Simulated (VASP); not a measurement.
A run of VASP 6.6.1:

The input INCAR:

```
PREC = Accurate
ENCUT = 520
EDIFF = 1E-6
ISMEAR = -1
SIGMA = 0.05
LREAL = False
LASPH = True
NELM = 100
ALGO = Normal
ISIF = 2
LWAVE = False
LCHARG = False
GGA = PE
NBANDS = 34
```

KPOINTS

```
regular mesh
0
Gamma
  4 4 2
```

Contents of POSCAR:

```
TePPb
1.0
    0.0000000000      4.1907310000      0.0000001200
    4.1907310000      0.0000000000      0.0000001200
    2.0953657500      2.0953657500     -8.7013888800
P Te Pb
2 2 2
Direct
    0.5000738111      0.0164343219      0.0048522210
   -0.0099345849      0.4864449250      0.0031737528
    0.3098714482      0.3044606976      0.3833188149
    0.6864022694      0.6921692824      0.6217791481
    0.1164517608      0.1179469653      0.7669152730
    0.8873171757      0.8836979981      0.2287454612
```

Potentials or basis: VASP PAW PBE potentials, release 64 (P, Te, Pb_d).

Command:

```console
$ cat potpaw_PBE.64/P/POTCAR potpaw_PBE.64/Te/POTCAR potpaw_PBE.64/Pb_d/POTCAR > POTCAR
$ mpirun -np 1 vasp_std > vasp.out
```

Hardware: 1 thread of Intel(R) Xeon(R) Platinum 8488C (Sapphire Rapids) (shared host).

Q: How long does it take, and how much memory?

A: Run time: 97 s on 1 thread of Intel(R) Xeon(R) Platinum 8488C (Sapphire Rapids), with other jobs on the host, peak memory 0.3 GiB. Counts: scf iterations 14, k points 20.
